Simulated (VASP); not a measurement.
# A VASP study of MnS (r2SCAN): structure first, properties next, part 2 of 5

Wanted: the relaxed cell of MnS and its properties. The start is a cell from a database of measured crystal structures.

VASP 6.6.1, plane waves and PAW; the level of theory is named at each step.

So far, gap on the k-mesh (eV): step 3 (magnetic order: antiferromagnetic, q = (0, 0, 1/2)) 1.83.

The database entry behind the starting cell differs from later determinations by our own check (an axis about 0.2 % short against later determinations), so it need not match the best structure at ambient conditions.

## Step 4: Magnetic order: antiferromagnetic, q = (1/2, 1/2, 0)

Level of this step: r2SCAN, spin-polarised from an antiferromagnetic start; plane waves and PAW (Mn_pv, S) (VASP).

Next, a pattern with opposite moments, which needs a doubled cell; q is given in the reciprocal vectors of the primitive cell.

INCAR reads:

```
SYSTEM = MnS
PREC = Accurate
ENCUT = 400
EDIFF = 1E-06
NELM = 100
ISMEAR = 0
SIGMA = 0.05
LREAL = .FALSE.
ALGO = Normal
METAGGA = R2SCAN
LASPH = .TRUE.
NBANDS = 27
ISPIN = 2
MAGMOM = 4 -4 0 0
LMAXMIX = 4
LORBIT = 11
LWAVE = .FALSE.
LCHARG = .FALSE.
KPAR = 4
ISIF = 2
```

POSCAR reads:

```
MnS
1.0
    2.6045000000      2.6045000000      0.0000000000
   -2.6045000000      2.6045000000      0.0000000000
    0.0000000000      0.0000000000      5.2090000000
Mn S
2 2
Direct
    0.0000000000      0.0000000000      0.0000000000
    0.5000000000      0.5000000000      0.5000000000
    0.0000000000      0.0000000000      0.5000000000
    0.5000000000      0.5000000000      0.0000000000
```

KPOINTS reads:

```
Automatic mesh
0
Gamma
6 6 5
0 0 0
```

Potentials, in the order of the species: Mn_pv and S (PBE family, release 64).

Started as:

```console
$ mpirun -np 4 vasp_std
```

The log of the run:

```text
[... set-up lines as in an earlier step ...]
 entering main loop
       N       E                     dE             d eps       ncg     rms          rms(c)
DAV:   1     0.313765162282E+03    0.31377E+03   -0.18818E+04  3616   0.129E+03
DAV:   2    -0.321898331604E+02   -0.34595E+03   -0.33445E+03  3313   0.390E+02
DAV:   3    -0.577369032782E+02   -0.25547E+02   -0.25078E+02  3776   0.110E+02
DAV:   4    -0.584564319442E+02   -0.71953E+00   -0.71710E+00  3815   0.183E+01
DAV:   5    -0.584697003111E+02   -0.13268E-01   -0.13264E-01  3798   0.281E+00    0.165E+01
DAV:   6    -0.495348676457E+02    0.89348E+01   -0.28749E+01  3630   0.537E+01    0.202E+01
DAV:   7    -0.498445284905E+02   -0.30966E+00   -0.23831E+00  3440   0.132E+01    0.117E+01
DAV:   8    -0.498039360432E+02    0.40592E-01   -0.33679E-01  3925   0.716E+00    0.676E+00
DAV:   9    -0.498096585559E+02   -0.57225E-02   -0.17457E-01  3514   0.401E+00    0.110E+00
DAV:  10    -0.498102893337E+02   -0.63078E-03   -0.46286E-02  3600   0.243E+00    0.316E-01
DAV:  11    -0.498113688771E+02   -0.10795E-02   -0.43354E-03  3764   0.439E-01    0.129E-01
DAV:  12    -0.498115209061E+02   -0.15203E-03   -0.40164E-04  3776   0.155E-01    0.777E-02
DAV:  13    -0.498115848892E+02   -0.63983E-04   -0.84502E-05  3845   0.563E-02    0.604E-02
DAV:  14    -0.498116134693E+02   -0.28580E-04   -0.42015E-06  3536   0.164E-02    0.355E-02
DAV:  15    -0.498116427735E+02   -0.29304E-04   -0.88176E-06  3445   0.217E-02    0.806E-03
DAV:  16    -0.498116473061E+02   -0.45326E-05   -0.69430E-07  2092   0.629E-03    0.287E-03
DAV:  17    -0.498116458757E+02    0.14304E-05   -0.86755E-08  1824   0.212E-03    0.183E-03
DAV:  18    -0.498116432068E+02    0.26690E-05   -0.33490E-08  1785   0.123E-03    0.712E-04
DAV:  19    -0.498116437320E+02   -0.52523E-06   -0.10594E-08  1782   0.808E-04
   1 F= -.49811644E+02 E0= -.49811644E+02  d E =-.905796E-11  mag=    -0.0000
```

Elapsed: 86 s, on 4 MPI ranks of AMD EPYC 7R43, shared host; peak memory 0.68 GiB; 5.6 min of CPU time.

Parts of OUTCAR (step 4):

```text
  LATTYP: Found a simple tetragonal cell.
 ALAT       =     3.6833192232
 C/A-ratio  =     1.4142135624

 Subroutine GETGRP returns: Found 16 space group operations
 (whereof 16 operations were pure point group operations)

The static configuration has the point symmetry D_4h.

 Found     30 irreducible k-points:

   k-points           NKPTS =     30   k-points in BZ     NKDIM =     30   number of bands    NBANDS=     27

   dimension x,y,z NGX =    24 NGY =   24 NGZ =   36
   dimension x,y,z NGXF=    48 NGYF=   48 NGZF=   72

   ENCUT  =  400.0 eV  29.40 Ry    5.42 a.u.   6.01  6.01  8.49*2*pi/ulx,y,z

   NELECT =      38.0000    total number of electrons

 E-fermi :   6.7680

 spin component 1
 k-point     1 :       0.0000    0.0000    0.0000
  band No.  band energies     occupation
    ...
     15       3.1275      1.00000
     16       3.1275      1.00000
     17       4.7588      1.00000
     18       4.7588      1.00000
     19       4.7605      1.00000
     20       7.0430      0.00000
     21       7.9508      0.00000
     22       7.9819      0.00000
     23       8.3980      0.00000
     24       8.3980      0.00000
    ...

 k-point     2 :       0.1667    0.0000    0.0000
  band No.  band energies     occupation
    ...
     15       2.9672      1.00000
     16       3.4992      1.00000
     17       4.0326      1.00000
     18       4.6011      1.00000
     19       5.0498      1.00000
     20       7.5622      0.00000
     21       8.4243      0.00000
     22       8.4274      0.00000
     23       8.4865      0.00000
     24       8.5228      0.00000
    ...

 k-point     3 :       0.3333    0.0000    0.0000
  band No.  band energies     occupation
    ...
     15       2.9817      1.00000
     16       3.3508      1.00000
     17       3.7925      1.00000
     18       4.2748      1.00000
     19       5.9961      1.00000
     20       8.3916      0.00000
     21       8.4784      0.00000
     22       8.5235      0.00000
     23       8.7004      0.00000
     24       9.7546      0.00000
    ...

 k-point     4 :       0.5000    0.0000    0.0000
  band No.  band energies     occupation
    ...
     15       3.0798      1.00000
     16       3.2295      1.00000
     17       3.7953      1.00000
     18       4.1142      1.00000
     19       6.5597      1.00000
     20       8.5065      0.00000
     21       8.5150      0.00000
     22       8.8281      0.00000
     23       8.9388      0.00000
     24      10.5240      0.00000
    ...

  Total       -0.3926802     -0.3926802     -0.3189668      0.0000000      0.0000000     -0.0000000
  in kB       -8.9025918     -8.9025918     -7.2314092      0.0000000      0.0000000     -0.0000000
  external PRESSURE =      -8.3455309 kB  Pullay stress =       0.0000000 kB

  energy-cutoff  :      400.00
  volume of cell :       70.67
      direct lattice vectors                 reciprocal lattice vectors
     2.604500000  2.604500000  0.000000000     0.191975427  0.191975427  0.000000000
    -2.604500000  2.604500000  0.000000000    -0.191975427  0.191975427  0.000000000
     0.000000000  0.000000000  5.209000000     0.000000000  0.000000000  0.191975427

 POSITION                                       TOTAL-FORCE (eV/Angst)
 -----------------------------------------------------------------------------------
      0.00000      0.00000      0.00000         0.000000     -0.000000      0.000000
      0.00000      2.60450      2.60450        -0.000000     -0.000000      0.000000
      0.00000      0.00000      2.60450        -0.000000     -0.000000     -0.000000
      0.00000      2.60450      0.00000        -0.000000      0.000000     -0.000000
 -----------------------------------------------------------------------------------
    total drift:                               -0.000000      0.000000     -0.000000

  FREE ENERGIE OF THE ION-ELECTRON SYSTEM (eV)
  ---------------------------------------------------
  free  energy   TOTEN  =       -49.8116437320 eV

  energy  without entropy=      -49.8116437320  energy(sigma->0) =      -49.81164373

 total charge
# of ion       s       p       d       tot
------------------------------------------
    1        0.220   6.161   4.896  11.277
    2        0.220   6.161   4.896  11.277
    3        1.309   2.477   0.000   3.786
    4        1.309   2.477   0.000   3.786
--------------------------------------------------
tot          3.057  17.276   9.792  30.125

 magnetization (x)
# of ion       s       p       d       tot
------------------------------------------
    1        0.041   0.036   4.389   4.466
    2       -0.041  -0.036  -4.389  -4.466
    3       -0.010  -0.037   0.000  -0.047
    4        0.010   0.037   0.000   0.047
--------------------------------------------------
tot          0.000   0.000   0.000   0.000

[... 6 further parts left out ...]
```

This step gave:

```
SCF cycles                     : 19
irreducible k-points           : 30
symmetry operations            : 16
free energy (TOTEN)            : -49.81 eV
Fermi energy                   : 6.768 eV
pressure                       : -0.8346 GPa
valence top at k               : 0.5, 0, 0
conduction bottom at k         : 0, 0, 0.4
least direct gap at k          : 0.1667, 0.1667, 0.4
gap on the k-mesh              : 0.4749 eV
least direct gap on the k-mesh : 1.846 eV
```

Spin moment in the PAW sphere by atom:

```tsv
atom	spin moment in the PAW sphere (μB)
Mn1	4.47
Mn2	-4.47
S3	-0.05
S4	0.05
```

The energy lies -15.2 meV an atom from the first pattern. The run ends antiferromagnetic with a largest moment of 4.47 μB, and the mesh shows a gap of 0.47 eV.

## Step 5: The orders side by side

This step: collinear orders at r2SCAN; plane waves and PAW (VASP 6.6.1).

No new run; the numbers come from the runs before.

Patterns, by row:

```tsv
start	atoms	energy less that of the first (meV/atom)	largest site moment (μB)	end state
ferromagnetic	2	0	4.49	ferromagnetic
antiferromagnetic, q = (0, 0, 1/2)	4	-56.4	4.37	antiferromagnetic
antiferromagnetic, q = (1/2, 1/2, 0)	4	-15.2	4.47	antiferromagnetic
```

The session goes on in the lowest magnetic state found: antiferromagnetic, q = (0, 0, 1/2). The next one lies 41.2 meV an atom higher.

## Step 6: Full relaxation (r2SCAN)

This step: r2SCAN, spin-polarised from an antiferromagnetic start; plane waves and PAW (Mn_pv, S) (VASP 6.6.1).

The start need not lie at this functional's minimum. ISIF = 3 frees volume, shape and positions, and EDIFFG sets the threshold on forces and stress at which the search stops.

Changes to INCAR since step 4:

```diff
@@ -13,3 +13,3 @@
 ISPIN = 2
-MAGMOM = 4 -4 0 0
+MAGMOM = 4.37 -4.37 0 0
 LMAXMIX = 4
@@ -19,2 +19,5 @@
 KPAR = 4
-ISIF = 2
+IBRION = 2
+NSW = 60
+ISIF = 3
+EDIFFG = -0.01
```

POSCAR reads:

```
MnS
1.0
    0.0000000000      2.6045000000      2.6045000000
    2.6045000000      0.0000000000      2.6045000000
    5.2090000000      5.2090000000      0.0000000000
Mn S
2 2
Direct
    0.0000000000      0.0000000000      0.0000000000
    0.0000000000      0.0000000000      0.5000000000
    0.5000000000      0.5000000000      0.2500000000
    0.5000000000      0.5000000000      0.7500000000
```

KPOINTS reads:

```
Automatic mesh
0
Gamma
6 6 6
0 0 0
```

Started as:

```console
$ mpirun -np 4 vasp_std
```

The log of the run:

```text
[... set-up lines as in an earlier step ...]
 entering main loop
       N       E                     dE             d eps       ncg     rms          rms(c)
DAV:   1     0.318714671950E+03    0.31871E+03   -0.18879E+04  3824   0.129E+03
DAV:   2    -0.319735628069E+02   -0.35069E+03   -0.33857E+03  3494   0.391E+02
DAV:   3    -0.578707214520E+02   -0.25897E+02   -0.25437E+02  4228   0.111E+02
DAV:   4    -0.585687437657E+02   -0.69802E+00   -0.69558E+00  4014   0.180E+01
DAV:   5    -0.585814264108E+02   -0.12683E-01   -0.12679E-01  4068   0.278E+00    0.155E+01
DAV:   6    -0.496614917957E+02    0.89199E+01   -0.24912E+01  3988   0.503E+01    0.181E+01
DAV:   7    -0.500038146973E+02   -0.34232E+00   -0.21891E+00  3607   0.120E+01    0.110E+01
DAV:   8    -0.499616784173E+02    0.42136E-01   -0.31303E-01  4267   0.699E+00    0.628E+00
DAV:   9    -0.499746444562E+02   -0.12966E-01   -0.12225E-01  3642   0.346E+00    0.112E+00
DAV:  10    -0.499735763762E+02    0.10681E-02   -0.28000E-02  3737   0.195E+00    0.313E-01
DAV:  11    -0.499740525262E+02   -0.47615E-03   -0.32796E-03  4234   0.431E-01    0.122E-01
DAV:  12    -0.499741867033E+02   -0.13418E-03   -0.33436E-04  3690   0.137E-01    0.671E-02
DAV:  13    -0.499744348569E+02   -0.24815E-03   -0.93271E-05  3778   0.569E-02    0.598E-02
DAV:  14    -0.499744170830E+02    0.17774E-04   -0.45082E-06  3875   0.189E-02    0.361E-02
DAV:  15    -0.499744147594E+02    0.23236E-05   -0.10204E-05  3746   0.238E-02    0.143E-02
DAV:  16    -0.499744328222E+02   -0.18063E-04   -0.12150E-06  2101   0.858E-03    0.270E-03
DAV:  17    -0.499744268584E+02    0.59638E-05   -0.19415E-07  1953   0.319E-03    0.160E-03
DAV:  18    -0.499744253788E+02    0.14796E-05   -0.29857E-08  1923   0.114E-03    0.461E-04
DAV:  19    -0.499744256408E+02   -0.26195E-06   -0.89930E-09  1902   0.627E-04
   1 F= -.49974426E+02 E0= -.49974426E+02  d E =-.499744E+02  mag=    -0.0000
 curvature:   0.00 expect dE= 0.000E+00 dE for cont linesearch  0.000E+00
 trial: gam= 0.00000 g(F)=  0.156E-58 g(S)=  0.403E-01 ort = 0.000E+00 (trialstep = 0.100E+01)
 search vector abs. value=  0.403E-01
 bond charge predicted
       N       E                     dE             d eps       ncg     rms          rms(c)
DAV:   1    -0.506533743082E+02   -0.67895E+00   -0.12872E+01  3656   0.432E+01    0.810E+00
DAV:   2    -0.499595080287E+02    0.69387E+00   -0.21170E+00  3668   0.189E+01    0.665E+00
DAV:   3    -0.500151411278E+02   -0.55633E-01   -0.17537E-01  3716   0.298E+00    0.166E+00
DAV:   4    -0.499981475034E+02    0.16994E-01   -0.35953E-02  4031   0.147E+00    0.961E-01
DAV:   5    -0.499929167631E+02    0.52307E-02   -0.17567E-02  3600   0.861E-01    0.596E-01
DAV:   6    -0.499923400195E+02    0.57674E-03   -0.21657E-03  3742   0.387E-01    0.284E-01
DAV:   7    -0.499919188486E+02    0.42117E-03   -0.10178E-03  3648   0.309E-01    0.117E-01
DAV:   8    -0.499919792310E+02   -0.60382E-04   -0.18845E-04  3832   0.104E-01    0.269E-02
DAV:   9    -0.499919655914E+02    0.13640E-04   -0.10617E-05  4169   0.239E-02    0.211E-02
DAV:  10    -0.499919606618E+02    0.49296E-05   -0.18956E-06  2658   0.118E-02    0.304E-03
DAV:  11    -0.499919520993E+02    0.85626E-05   -0.20653E-07  1899   0.342E-03    0.106E-03
DAV:  12    -0.499919531515E+02   -0.10523E-05   -0.51601E-08  1830   0.156E-03    0.595E-04
DAV:  13    -0.499919530272E+02    0.12434E-06   -0.11961E-08  1836   0.102E-03
   2 F= -.49991953E+02 E0= -.49991953E+02  d E =-.175274E-01  mag=     0.0000
[...]
3 F= -.49992538E+02 E0= -.49992538E+02  d E =-.181127E-01  mag=     0.0000
[...]
4 F= -.49992485E+02 E0= -.49992485E+02  d E =-.180595E-01  mag=    -0.0000
 curvature:  -0.40 expect dE=-0.874E-04 dE for cont linesearch -0.329E-05
 ZBRENT: accuracy reached
 trial: gam=-0.00885 g(F)=  0.195E-58 g(S)=  0.216E-03 ort = 0.572E-03 (trialstep = 0.962E+00)
 search vector abs. value=  0.209E-03
 bond charge predicted
       N       E                     dE             d eps       ncg     rms          rms(c)
DAV:   1    -0.499930132873E+02   -0.52870E-03   -0.21210E-02  3570   0.107E+00    0.164E-01
DAV:   2    -0.499927551188E+02    0.25817E-03   -0.55194E-04  4006   0.210E-01    0.995E-02
DAV:   3    -0.499926436418E+02    0.11148E-03   -0.84692E-05  4280   0.989E-02    0.566E-02
DAV:   4    -0.499926480290E+02   -0.43872E-05   -0.31777E-05  4865   0.429E-02    0.180E-02
DAV:   5    -0.499926579131E+02   -0.98840E-05   -0.21829E-06  3188   0.124E-02    0.117E-02
DAV:   6    -0.499926523683E+02    0.55448E-05   -0.36187E-07  1866   0.512E-03    0.542E-03
DAV:   7    -0.499926548941E+02   -0.25258E-05   -0.15914E-07  1806   0.402E-03    0.131E-03
DAV:   8    -0.499926572513E+02   -0.23572E-05   -0.44122E-08  1788   0.156E-03    0.622E-04
DAV:   9    -0.499926568560E+02    0.39532E-06   -0.11689E-08  1776   0.882E-04
   5 F= -.49992657E+02 E0= -.49992657E+02  d E =-.171727E-03  mag=    -0.0000
 trial-energy change:   -0.000172  1 .order   -0.000161   -0.000203   -0.000120
 step:   1.5859(harm=  2.3589)  dis= 0.00000  next Energy=   -49.992699 (dE=-0.213E-03)
 reached required accuracy - stopping structural energy minimisation
```

Elapsed: 5.6 min, on 4 MPI ranks; peak memory 0.85 GiB; 22 min of CPU time.

OUTCAR, selected parts (step 6):

```text
   k-points           NKPTS =     32   k-points in BZ     NKDIM =     32   number of bands    NBANDS=     27

   NELECT =      38.0000    total number of electrons

 E-fermi :   6.5987

 spin component 1
 k-point     1 :       0.0000    0.0000    0.0000
  band No.  band energies     occupation
    ...
     15       5.0249      1.00000
     16       5.0249      1.00000
     17       5.0692      1.00000
     18       5.1424      1.00000
     19       5.1425      1.00000
     20       8.6099      0.00000
     21       8.6099      0.00000
     22       8.7146      0.00000
     23       9.9958      0.00000
     24       9.9959      0.00000
    ...

 k-point     2 :       0.1667    0.0000    0.0000
  band No.  band energies     occupation
    ...
     15       3.7275      1.00000
     16       4.2042      1.00000
     17       4.3238      1.00000
     18       5.7708      1.00000
     19       5.8440      1.00000
     20       8.4272      0.00000
     21       8.8265      0.00000
     22       8.8957      0.00000
     23       9.3994      0.00000
     24       9.5267      0.00000
    ...

  Total        0.0050998      0.0050998      0.0050998     -0.0320145      0.0320145      0.0320145
  in kB        0.1192401      0.1192401      0.1192401     -0.7485456      0.7485456      0.7485456
  external PRESSURE =       0.1192401 kB  Pullay stress =       0.0000000 kB

 POSITION                                       TOTAL-FORCE (eV/Angst)
 -----------------------------------------------------------------------------------
      2.58141      2.58141      5.16283        -0.000000     -0.000000     -0.000000
      5.15574      2.57432      2.58850        -0.000000     -0.000000      0.000000
      2.57787      2.57787      2.58496         0.000000      0.000000      0.000000
      5.15219      5.15219      2.59205         0.000000      0.000000      0.000000
 -----------------------------------------------------------------------------------
    total drift:                               -0.000000     -0.000000     -0.000000

  FREE ENERGIE OF THE ION-ELECTRON SYSTEM (eV)
  ---------------------------------------------------
  free  energy   TOTEN  =       -49.9926568560 eV

  energy  without entropy=      -49.9926568560  energy(sigma->0) =      -49.99265686

 reached required accuracy - stopping structural energy minimisation

 magnetization (x)
# of ion       s       p       d       tot
------------------------------------------
    1        0.016   0.015   4.308   4.339
    2       -0.016  -0.015  -4.308  -4.339
    3        0.000   0.000   0.000   0.000
    4        0.000   0.000   0.000   0.000
--------------------------------------------------
tot          0.000   0.000   0.000   0.000

[... 5 parts as in an earlier step ...]

[... 11 further parts left out ...]
```

CONTCAR:

```
MnS
   1.00000000000000
    -0.0000000000000000    2.5814128697608059    2.5814128697608059
     2.5814128697608059    0.0000000000000000    2.5814128697608059
     5.1486451449738038    5.1486451449738038    0.0141805945478080
  Mn              S
     2     2
Direct
     1.0000000000000000    1.0000000000000000    0.0000000000000000
     0.0000000000000000    1.0000000000000000    0.5000000000000000
     0.5000000000000000    0.5000000000000000    0.2500000000000000
     0.5000000000000000    0.5000000000000000    0.7500000000000000
```

The magnetic order is the lowest of the few collinear ones that converged above; longer or canted patterns were not tried. The cell is doubled for it, so bands and modes from the zone boundary of the chemical cell fold onto Γ and the labels are those of the larger cell. The run keeps the 12 symmetry operations of its start, so it cannot find a distortion of lower symmetry.

The steps of the relaxation:

```tsv
step	energy less that of the first step (eV)	largest force (eV/Å)	pressure (GPa)	volume (Å³)
1	0.0000	0.0000	-2.38	70.67
2	-0.0175	0.0000	0.63	68.02
3	-0.0181	0.0000	0.11	68.44
4	-0.0181	0.0000	-0.02	68.52
5	-0.0182	0.0000	0.01	68.52
```

```tsv
cell as run	before	after	change
a (Å)	3.683	3.651	-0.9 %
b (Å)	3.683	3.651	-0.9 %
c (Å)	7.367	7.281	-1.2 %
α (°)	60.00	59.91	-0.2 %
β (°)	60.00	59.91	-0.2 %
volume (Å³/atom)	17.67	17.13	-3.0 %
```

Final coordinates:

```
Mn S
1.0
     0.00000    2.58141    2.58141
     2.58141    0.00000    2.58141
     5.14865    5.14865    0.01418
Mn S
2 2
Direct
  0.00000 0.00000 0.00000
  0.00000 0.00000 0.50000
  0.50000 0.50000 0.25000
  0.50000 0.50000 0.75000
```

This step gave:

```
irreducible k-points            : 32
symmetry operations             : 12
free energy (TOTEN)             : -49.99 eV
Fermi energy                    : 6.599 eV
pressure                        : 0.01192 GPa
valence top at k                : 0, 0, 0.5
conduction bottom at k          : 0.5, 0, 0
least direct gap at k           : 0.5, 0, 0
SCF cycles over all ionic steps : 56
gap on the k-mesh               : 1.669 eV
least direct gap on the k-mesh  : 2.118 eV
```

Spin moment in the PAW sphere by atom:

```tsv
atom	spin moment in the PAW sphere (μB)
Mn1	4.34
Mn2	-4.34
S3	0.00
S4	0.00
```

It ends with forces that vanish by symmetry and a pressure of 0.01 GPa.

(Continued in part 3 of 5.)

[Lines on the potential files, build, host, timing and source positions are cut from VASP's logs without a mark.]

[Logs are printed without paths, hosts, clocks, repeated set-up lines and the standing remarks that a program may print on its own settings, such as how far it seeks lower states.]

[Hosts, paths, dates, database ids (printed as entryN), source tags and the programs' standing remarks are cut or masked in the printed files.]

[A measured line is paired with the nearest computed mode of its activity, which favours agreement.]

[In band tables of VASP the shares of atoms and orbitals are scaled to a sum of 1 inside the atoms' spheres.]
